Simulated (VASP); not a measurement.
OSZICAR of a VASP run on Sn (diamond):

OSZICAR:
```
       N       E                     dE             d eps       ncg     rms          rms(c)
DAV:   1     0.211588331615E+03    0.21159E+03   -0.15031E+04  2022   0.217E+03
DAV:   2     0.178797949436E+02   -0.19371E+03   -0.19191E+03  2018   0.437E+02
DAV:   3    -0.137152029342E+01   -0.19251E+02   -0.19128E+02  2258   0.146E+02
DAV:   4    -0.200868970095E+01   -0.63717E+00   -0.63612E+00  2242   0.285E+01
DAV:   5    -0.203535673703E+01   -0.26667E-01   -0.26644E-01  2740   0.551E+00    0.285E+00
DAV:   6    -0.198728906805E+01    0.48068E-01   -0.33997E-02  2226   0.242E+00    0.165E+00
DAV:   7    -0.196179580828E+01    0.25493E-01   -0.57197E-02  2104   0.248E+00    0.164E-01
DAV:   8    -0.196270945554E+01   -0.91365E-03   -0.45674E-03  2234   0.874E-01    0.609E-02
DAV:   9    -0.196289102355E+01   -0.18157E-03   -0.25824E-04  2518   0.127E-01    0.173E-02
DAV:  10    -0.196288381309E+01    0.72105E-05   -0.25508E-05  2418   0.623E-02    0.433E-03
DAV:  11    -0.196288503369E+01   -0.12206E-05   -0.29458E-06  2060   0.127E-02    0.163E-03
DAV:  12    -0.196288573618E+01   -0.70249E-06   -0.10644E-07  1746   0.316E-03    0.600E-04
DAV:  13    -0.196288573829E+01   -0.21137E-08   -0.24623E-08  1142   0.199E-03
   1 F= -.19628857E+01 E0= -.19628857E+01  d E =0.000000E+00
```

Problem. Which electronic solver shows in the log?

Solution. It is blocked Davidson (ALGO = Normal, or the opening steps of other solvers). The INCAR had ALGO = Normal.

Problem. Can the final energy be trusted as converged?

Solution. Self-consistency was reached. It stopped with EDIFF = 1E-7, NELM = 100 (rev-vdW-DF2, plane waves, VASP's PBE PAW potentials (set 64)).

The compound is Sn in the diamond structure, grey tin, stable below 13 °C. It was relaxed first, which changed the volume by +5 %.
